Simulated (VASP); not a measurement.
# CsLiH2 (alpha-NaFeO2 type (invented)) (R-3m) in VASP: further runs, part 2 of 3

VASP 6.6.1.

## Step 3: Single point, PBEsol

This run uses another cell than the first one, of 17.83 Å³/atom, 0.985 times its volume.

Contents of INCAR:

```
SYSTEM = CsLiH2
PREC = Accurate ; ENCUT = 520
EDIFF = 1E-6 ; ISMEAR = 0
SIGMA = 0.02 ; LREAL = .FALSE.
LASPH = .TRUE. ; NELM = 60
ALGO = Normal ; ISIF = 2
LWAVE = .FALSE. ; LCHARG = .FALSE.
GGA = PS ; NBANDS = 15
```

Contents of KPOINTS:

```
Automatic mesh
0
G
  9 9 9
  0 0 0
```

Contents of POSCAR:

```
CsLiH2
1.0
    1.8005679867      1.0395584120      6.3521097180
   -1.8005679867      1.0395584120      6.3521097180
    0.0000000000     -2.0791168235      6.3521097181
Li Cs H
1 1 2
Direct
    0.0000000000      0.0000000000      0.0000000000
    0.5000000000      0.5000000000      0.5000000000
    0.2752548537      0.2752548537      0.2752548537
    0.7247451463      0.7247451463      0.7247451463
```

Potentials or basis: VASP PAW PBE potentials, release 64 (Li_sv, Cs_sv, H).

Run with:

```
$ cat potpaw_PBE.64/Li_sv/POTCAR potpaw_PBE.64/Cs_sv/POTCAR potpaw_PBE.64/H/POTCAR > POTCAR
$ mpirun -np 1 vasp_std > vasp.out
```

OUTCAR:

```text
SYSTEM = CsLiH2
   PREC = Accurate
   ENCUT = 520
   EDIFF = 1E-6
   ISMEAR = 0
   LREAL = .FALSE.
   LASPH = .TRUE.
   NELM = 60
   ISIF = 2
   GGA = PS

 ion  position               nearest neighbor table
   1  0.000  0.000  0.000-
   2  0.500  0.500  0.500-
   3  0.275  0.275  0.275-
   4  0.725  0.725  0.725-

  LATTYP: Found a trigonal (rhomboedric) cell.
 ALAT       =     6.6837133867
 COS(alpha) =     0.8548512139

  Lattice vectors:

 A1 = (   1.8005679867,   1.0395584120,   6.3521097180)
 A2 = (  -1.8005679867,   1.0395584120,   6.3521097180)
 A3 = (   0.0000000000,  -2.0791168235,   6.3521097181)

Analysis of symmetry for initial positions (statically):
=====================================================================
 Subroutine PRICEL returns:
 Original cell was already a primitive cell.

 Routine SETGRP: Setting up the symmetry group for a
 trigonal (rhombohedral) supercell.

 Subroutine GETGRP returns: Found 12 space group operations
 (whereof 12 operations were pure point group operations)
 out of a pool of 12 trial point group operations.

The static configuration has the point symmetry D_3d.

Analysis of symmetry for dynamics (positions and initial velocities):
=====================================================================
 Subroutine PRICEL returns:
 Original cell was already a primitive cell.

 Routine SETGRP: Setting up the symmetry group for a
 trigonal (rhombohedral) supercell.

 Subroutine GETGRP returns: Found 12 space group operations
 (whereof 12 operations were pure point group operations)
 out of a pool of 12 trial point group operations.

The dynamic configuration has the point symmetry D_3d.

 Subroutine INISYM returns: Found 12 space group operations
 (whereof 12 operations are pure point group operations),
 and found     1 'primitive' translations

----------------------------------------------------------------------------------------

                                     Primitive cell

  volume of cell :      71.3391

  direct lattice vectors                    reciprocal lattice vectors
     1.800567987  1.039558412  6.352109718     0.277690153  0.160324485  0.052476004
    -1.800567987  1.039558412  6.352109718    -0.277690153  0.160324485  0.052476004
     0.000000000 -2.079116824  6.352109718     0.000000000 -0.320648969  0.052476004

  length of vectors
     6.683713387  6.683713387  6.683713387     0.324914593  0.324914593  0.324914593

  position of ions in fractional coordinates (direct lattice)
     0.000000000  0.000000000  0.000000000
     0.500000000  0.500000000  0.500000000
     0.275254854  0.275254854  0.275254854
     0.724745146  0.724745146  0.724745146

  ion indices of the primitive-cell ions
   primitive index   ion index
                 1           1
                 2           2
                 3           3
                 4           4

----------------------------------------------------------------------------------------

 KPOINTS: Automatic mesh

Automatic generation of k-mesh.
[... 49 lines left out ...]
   number of dos      NEDOS =    301   number of ions     NIONS =      4
   total plane-waves  NPLWV = 125000
   dimension x,y,z NGX =    50 NGY =   50 NGZ =   50
   dimension x,y,z NGXF=   100 NGYF=  100 NGZF=  100
   ions per type =               1   1   2
   NGX,Y,Z   is equivalent  to a cutoff of  12.44, 12.44, 12.44 a.u.
   NGXF,Y,Z  is equivalent  to a cutoff of  24.87, 24.87, 24.87 a.u.
 SYSTEM =  CsLiH2
   PREC   = accura    normal or accurate (medium, high low for compatibility)
   ISTART =      0    job   : 0-new  1-cont  2-samecut
   ICHARG =      2    charge: 1-file 2-atom 10-const
   ISPIN  =      1    spin polarized calculation?
   LNONCOLLINEAR =      F non collinear calculations
   LSORBIT =      F    spin-orbit coupling
   LASPH  =      T    aspherical Exc in radial PAW
   ENCUT  =  520.0 eV  38.22 Ry    6.18 a.u.  12.43 12.43 12.43*2*pi/ulx,y,z
   NELM   =     60;   NELMIN=  2; NELMDL= -5     # of ELM steps
   EDIFF  = 0.1E-05   stopping-criterion for ELM
   LREAL  =      F    real-space projection
   EDIFFG = 0.1E-04   stopping-criterion for IOM
   NSW    =      0    number of steps for IOM
   IBRION =     -1    ionic relax: 0-MD 1-quasi-New 2-CG
   NFREE  =      0    steps in history (QN), initial steepest desc. (CG)
   ISIF   =      2    stress and relaxation
   ISYM   =      2    0-nonsym 1-usesym 2-fastsym
   POTIM  = 0.5000    time-step for ionic-motion
   TEBEG  =    0.0;   TEEND  =   0.0 temperature during run
   PSTRESS=    0.0 pullay stress
   NELECT =      14.0000    total number of electrons
   NUPDOWN=      -1.0000    fix difference up-down
   EMIN   =  10.00;   EMAX   =-10.00  energy-range for DOS
   EFERMI =   0.00;   METHOD = LEGACY
   ISMEAR =     0;   SIGMA  =   0.02  broadening in eV -4-tet -1-fermi 0-gaus
   EFERMI_NEDOS =   21; number of points for ismear=-14 and -15
   IALGO  =     38    algorithm
   IMIX   =      4    mixing-type and parameters
     AMIX     =   0.40;   BMIX     =  1.00
     AMIX_MAG =   1.60;   BMIX_MAG =  1.00
  volume/ion in A,a.u.               =      17.83       120.36
  Fermi-wavevector in a.u.,A,eV,Ry     =   0.951353  1.797796 12.314255  0.905072
  Thomas-Fermi vector in A             =   2.079815
   LORBIT       =      0    0 simple, 1 ext, 2 COOP (PROOUT), +10 PAW based schemes
   GGA     = PS    functional components
   LHFCALC =     F    Hartree Fock is set to
   AEXX    =    0.0000 exact exchange contribution
   IVDW    =     0    specifies the selected vdW correction
   LEPSILON=     F    determine dielectric tensor
   LRPA    =     F    only Hartree local field effects (RPA)
 non-spin polarized calculation
 Gauss-broadening in eV      SIGMA  =   0.02
  energy-cutoff  :      520.00
  volume of cell :       71.34
 maximum number of plane-waves:      1952
 NGX is ok and might be reduce to    50
   NGX = 25   NGY = 25   NGZ = 25

 number of electron      14.0000004 magnetization

 Free energy of the ion-electron system (eV)
  ---------------------------------------------------
  ext. energy  EPLUGINS =         0.00000000
  ---------------------------------------------------
  free energy    TOTEN  =        -9.76170691 eV

  energy without entropy =       -9.76170691  energy(sigma->0) =       -9.76170691

 E-fermi :   0.8150     XC(G=0):  -8.3102

 val. band max:        0.6584846036   @ k =  -0.4444   0.1111   0.1111
 cond. band min:       2.3406296158   @ k =  -0.4444  -0.4444   0.1111
 fundamental gap:      1.6821450122
 Fermi energy:         0.8149538995

 k-point     1 :       0.0000    0.0000    0.0000
  band No.  band energies     occupation
      1     -43.9707      2.00000
      2     -21.5757      2.00000
      3      -8.4080      2.00000
      4      -6.7711      2.00000
      5      -6.7711      2.00000
      6      -2.5668      2.00000
      7       0.6322      2.00000
      8       2.9485      0.00000
      9       6.0757      0.00000
     10       6.0757      0.00000
     11       8.4690      0.00000
     12       8.8161      0.00000
     13       9.5860      0.00000
     14       9.5860      0.00000
[... 401 lines left out ...]
      2     -21.0369      2.00000
      3      -9.7216      2.00000
      4      -7.6468      2.00000
      5      -7.4617      2.00000
      6      -0.5741      2.00000
      7      -0.3700      2.00000
      8       2.3658      0.00000
      9       4.9326      0.00000
     10       5.8698      0.00000
     11       6.5381      0.00000
     12       7.8388      0.00000
     13       8.7308      0.00000
     14       8.9085      0.00000
     15      10.6098      0.00000

 [... further k-points ...]

------------------------ aborting loop because EDIFF is reached ----------------------------------------

  FORCE on cell =-STRESS in cart. coord.  units (eV):
  Direction    XX          YY          ZZ          XY          YZ          ZX
  --------------------------------------------------------------------------------------
  -------------------------------------------------------------------------------------
  Total        0.0915249      0.0915249      0.0380180      0.0000000     -0.0000000     -0.0000000
  in kB        2.0555233      2.0555233      0.8538304      0.0000000     -0.0000000     -0.0000000
  external PRESSURE =       1.6549590 kB  Pullay stress =       0.0000000 kB

 VOLUME and BASIS-vectors are now :
 -----------------------------------------------------------------------------
  energy-cutoff  :      520.00
  volume of cell :       71.34
      direct lattice vectors                 reciprocal lattice vectors
     1.800567987  1.039558412  6.352109718     0.277690153  0.160324485  0.052476004
    -1.800567987  1.039558412  6.352109718    -0.277690153  0.160324485  0.052476004
     0.000000000 -2.079116824  6.352109718     0.000000000 -0.320648969  0.052476004

 POSITION                                       TOTAL-FORCE (eV/Angst)
 -----------------------------------------------------------------------------------
      0.00000      0.00000      0.00000        -0.000000     -0.000000      0.000000
      0.00000      0.00000      9.52816         0.000000     -0.000000      0.000000
      0.00000      0.00000      5.24535        -0.000000      0.000000      0.008058
      0.00000      0.00000     13.81098        -0.000000     -0.000000     -0.008058
 -----------------------------------------------------------------------------------
    total drift:                                0.000000     -0.000000      0.000000

  FREE ENERGIE OF THE ION-ELECTRON SYSTEM (eV)
  ---------------------------------------------------
  free  energy   TOTEN  =        -9.7617069104 eV

  energy  without entropy=       -9.7617069104  energy(sigma->0) =       -9.76170691
```

stdout:

```text
POSCAR found type information on POSCAR LiCsH
 POSCAR found :  3 types and       4 ions
 scaLAPACK will be used
 -----------------------------------------------------------------------------
|                                                                             |
|                                                                             |
|     You enforced a specific xc type in the INCAR file but a different       |
|     I HOPE YOU KNOW WHAT YOU ARE DOING!                                     |
|                                                                             |
 -----------------------------------------------------------------------------

 LDA part: xc-table for (Slater+PW92), standard interpolation
 POSCAR, INCAR and KPOINTS ok, starting setup
 FFT: planning ... GRIDC
 FFT: planning ... GRID_SOFT
 FFT: planning ... GRID
 WAVECAR not read
 entering main loop
```

Wall time 3.3 min (1 thread of AMD EPYC 7R43 (Zen 3), shared host); peak memory 0.36 GiB.

What came out:

```yaml
Free_energy: -9.7617 eV
Largest_force: 0.008 eV/Å
Band_gap_on_the_k_mesh: 1.68 eV, indirect (least direct gap 1.74 eV)
```

Forces on the atoms (eV/Å):
```
Li   0.000  0.000  0.000
Cs   0.000  0.000  0.000
H    0.000  0.000  0.008
H    0.000  0.000 -0.008
```

Caveat: the cutoff is under 1.25 times the usual one of these potentials, so pressure, stress and relaxed cells hold a basis-set (Pulay) error; the PAW data sets were made with another functional, which shifts forces and pressure a little; spin-orbit coupling is left out, which moves the levels of the heavy elements. A k mesh can miss the band edges.

## Step 4: Single point, PBEsol

This run uses another cell than the first one, of 17.83 Å³/atom, 0.985 times its volume.

Contents of INCAR:

```
ALGO = Normal ; EDIFF = 1E-6
ENCUT = 520 ; GGA = PS
ISIF = 2 ; ISMEAR = 0
LASPH = True ; LCHARG = False
LREAL = False ; LWAVE = False
NBANDS = 15 ; NELM = 60
PREC = Accurate ; SIGMA = 0.01
```

Contents of KPOINTS:

```
k-points
0
Gamma
  9 9 9
```

POSCAR is that of step 3.

Run with:

```
$ cat potpaw_PBE.64/Li_sv/POTCAR potpaw_PBE.64/Cs_sv/POTCAR potpaw_PBE.64/H/POTCAR > POTCAR
$ mpirun -np 1 vasp_std > vasp.out
```

It took 3.7 min on 1 thread of AMD EPYC 7R43 (Zen 3), shared host; peak memory 0.36 GiB.

Results (log left out):

- Free energy: -9.7617 eV
- Largest force: 0.008 eV/Å
- Band gap on the k mesh: 1.68 eV, indirect (least direct gap 1.74 eV)

Forces in eV/Å, atoms in the order of the input:
```
Li   0.000  0.000  0.000
Cs   0.000  0.000  0.000
H    0.000  0.000  0.008
H    0.000  0.000 -0.008
```

Levels at points of the mesh, in eV from the valence-band top:
| k point | band 5 | band 6 | band 7 | band 8 | band 9 | band 10 |
| --- | --- | --- | --- | --- | --- | --- |
| (0.00, 0.00, 0.00) | -7.43 | -3.23 | -0.03 | 2.29 | 5.42 | 5.42 |

Caveat: the cutoff is under 1.25 times the usual one of these potentials, so pressure, stress and relaxed cells hold a basis-set (Pulay) error; the PAW data sets were made with another functional, which shifts forces and pressure a little; spin-orbit coupling is left out, which moves the levels of the heavy elements. As with any semilocal functional, this PBEsol gap is likely too small.

(Part 2 of 3 ends here.)
